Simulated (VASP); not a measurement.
Calculation: PBEsol GGA, VASP's PBE PAW potentials (set 64) (plane waves; VASP).

VASP input:

INCAR:
```
ALGO  =  Normal
EDIFF  =  1E-6
EDIFFG  =  -0.02
ENCUT  =  620
GGA  =  PS
IBRION  =  2
ISIF  =  3
ISMEAR  =  0
LASPH  =  T
LCHARG  =  F
LMAXMIX  =  4
LREAL  =  F
LWAVE  =  F
NELM  =  100
NSW  =  40
PREC  =  Accurate
PSTRESS  =  50
SIGMA  =  0.05
SYSTEM  =  BBi
```

KPOINTS:
```
Automatic mesh
0
Gamma
7 7 4
0 0 0
```

### POSCAR
```
BBi
1
    3.7735629405    -0.0000000000     0.0000000000
   -1.8867814703     3.2680011495    -0.0000000000
    0.0000000000     0.0000000000     6.2151730227
B Bi
2 2
Direct
  0.3333330000   0.6666670000   0.0002593569
  0.6666670000   0.3333330000   0.5002593569
  0.3333330000   0.6666670000   0.3747406431
  0.6666670000   0.3333330000   0.8747406431
```

POTCAR, in this order: B Bi_d (PBE.64 set). Program: vasp_std.

Question: Estimate the energy per atom (σ→0), without the PV term.

Answer: 
```json
{
 "energy per atom (σ→0)": "-4.857 eV/atom"
}
```

### OSZICAR
```
...
DAV:   6    -0.195146231227E+02    0.14764E+01   -0.44197E+00  1328   0.126E+01    0.216E+00
DAV:   7    -0.194430097615E+02    0.71613E-01   -0.54233E-01  1240   0.358E+00    0.107E+00
DAV:   8    -0.194304153973E+02    0.12594E-01   -0.63867E-02  1402   0.242E+00    0.169E-01
DAV:   9    -0.194293765063E+02    0.10389E-02   -0.71161E-03  1504   0.816E-01    0.723E-02
DAV:  10    -0.194295085637E+02   -0.13206E-03   -0.79050E-04  1406   0.259E-01    0.301E-02
DAV:  11    -0.194295168781E+02   -0.83144E-05   -0.16480E-04  1482   0.130E-01    0.653E-03
DAV:  12    -0.194295162290E+02    0.64905E-06   -0.94885E-06  1034   0.200E-02
   1 F= -.17037597E+02 E0= -.17037597E+02  d E =-.170376E+02
```

The structure was generated: BBi was put into the wurtzite type (P6_3mc), which need not be its known phase. It was relaxed first under an external pressure of 5 GPa. With PSTRESS set, F and E0 in the last line of OSZICAR include the PV term, so they are enthalpies; the energy itself is that of the last DAV step.
